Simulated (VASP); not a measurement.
Computed with LDA (Ceperley-Alder, Perdew-Zunger) + U (Dudarev), VASP's LDA PAW potentials (set 64) (plane waves; VASP 6.6.1).

The input files of a VASP run:

### KPOINTS
```
Automatic
0
Gamma
10 10 1
```

File POSCAR:
```
NiO
1
    2.9776540000     0.0000000000     0.0000000000
   -2.9776540000     2.9776540000     0.0000000000
    0.0000000000     0.0000000000    22.2795000000
Ni O
4 4
Direct
  0.0000000000   0.0000000000   0.4530220000
  0.0000000000   0.5000000000   0.3590740000
  0.0000000000   0.0000000000   0.6409260000
  0.0000000000   0.5000000000   0.5469740000
  0.0000000000   0.5000000000   0.4530220000
  0.0000000000   0.0000000000   0.3590740000
  0.0000000000   0.5000000000   0.6409260000
  0.0000000000   0.0000000000   0.5469740000
```

INCAR:
```
SYSTEM = NiO
PREC = Accurate
ENCUT = 400
EDIFF = 1E-6
NELM = 100
ALGO = Normal
LREAL = .FALSE.
LASPH = .TRUE.
ISMEAR = 1
SIGMA = 0.136
LMAXMIX = 4
LWAVE = .FALSE.
LCHARG = .FALSE.
ISIF = 2
ISPIN = 2
LORBIT = 11
LDAU = .TRUE.
LDAUTYPE = 2
LDAUL = 2 -1
LDAUU = 6.2 0
LDAUJ = 0 0
```

POTCAR, in this order: Ni O (LDA.64 set). Program: vasp_std. The INCAR's line for the spin-polarised start is left out here.

The cell holds a wide vacuum, so values per volume refer to the whole cell. The run has a spin-polarised start. The results are for ferromagnetic order, whereas bulk NiO is antiferromagnetic. Other spin orders were not tried in this run.

**Question.** Estimate the energy per atom (σ→0), cell moment, largest force, band gap (on the k-mesh).

**Answer.** 
```yaml
energy per atom (σ→0): -5.586 eV/atom
cell_moment: 8.00 μB
band gap (on the k-mesh): 1.46 eV
largest_force: 0.961 eV/Å
```

**OSZICAR**
```
...
DAV:  26    -0.446849167960E+02   -0.13664E-04   -0.58046E-07  2734   0.121E-02    0.987E-04
DAV:  27    -0.446849226227E+02   -0.58267E-05   -0.31574E-07  2706   0.382E-03    0.885E-04
DAV:  28    -0.446849293549E+02   -0.67321E-05   -0.18161E-07  2578   0.293E-03    0.663E-04
DAV:  29    -0.446849324033E+02   -0.30485E-05   -0.79728E-08  2656   0.252E-03    0.358E-04
DAV:  30    -0.446849338282E+02   -0.14249E-05   -0.27079E-08  2492   0.124E-03    0.332E-04
DAV:  31    -0.446849366884E+02   -0.28602E-05   -0.79389E-08  2604   0.114E-03    0.265E-04
DAV:  32    -0.446849371212E+02   -0.43275E-06   -0.14204E-08  2652   0.703E-04
   1 F= -.44684937E+02 E0= -.44685229E+02  d E =0.874887E-03  mag=     8.0000
```

The cell is a four-layer (001) slab of rock-salt NiO with vacuum, and its atoms were not relaxed.
